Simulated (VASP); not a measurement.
A convergence study with VASP on Zn (hcp): one setting is varied, all else stays as given below, so the limit is that of these other settings. Each run relaxes cell and ions from the cell shown. The basis is that of the starting cell, so low cut-offs carry a Pulay error.

```yaml
crystal:
  lattice:
    - [1.33000, -2.30363, 0.00000]
    - [1.33000, 2.30363, 0.00000]
    - [0.00000, 0.00000, 4.95000]
  atoms:
    - { symbol: Zn, position: [0.33333, 0.66667, 0.25000] }
    - { symbol: Zn, position: [0.66667, 0.33333, 0.75000] }
```

Calculation: PBE GGA, VASP's PBE PAW potentials (set 64) (plane waves; VASP). The tightest run used: 650 eV cut-off, 14×14×6 Γ-centred mesh, first-order Methfessel-Paxton smearing of 0.10 eV, potentials Zn.

**Question.** The settings run are ENCUT = 250; ENCUT = 300; ENCUT = 350; ENCUT = 400; ENCUT = 450; ENCUT = 500; ENCUT = 550; ENCUT = 600; ENCUT = 650. From which on does the relaxed volume stay within 0.05 Å³/atom of the tightest run?

**Answer.** From ENCUT = 450 on: it is off by 0.026 there and by no more than 0.05 in any finer run, while ENCUT = 400 is off by 0.111.
| setting | relaxed volume (Å³/atom) | E (eV/atom) | plane waves | difference judged (Å³/atom) |
|---|---|---|---|---|
| ENCUT = 250 | 14.157 | -1.1039 | 284 | 0.876 |
| ENCUT = 300 | 14.974 | -1.1004 | 374 | 0.059 |
| ENCUT = 350 | 14.930 | -1.1008 | 462 | 0.103 |
| ENCUT = 400 | 14.921 | -1.0992 | 576 | 0.111 |
| ENCUT = 450 | 15.007 | -1.0991 | 670 | 0.026 |
| ENCUT = 500 | 15.029 | -1.0996 | 781 | 0.003 |
| ENCUT = 550 | 15.039 | -1.1013 | 905 | 0.007 |
| ENCUT = 600 | 15.032 | -1.0995 | 1028 | 0.001 |
| ENCUT = 650 | 15.033 | -1.0994 | 1172 | 0.000 |

Left out are rungs that failed or repeat a setting and relaxations that didn't move; long series are thinned to 24 rows.

The compound is Zn in the hcp structure. The ENCUT = 550 run ended at a different cell shape (c = 4.54 Å, against 4.70 Å at 600 and 650 eV) with nearly the same volume, so its lower energy is not that of the same structure. The c/a ratio of Zn is very sensitive to the k-mesh, which was held fixed here: a settled volume does not mean a converged cell shape.
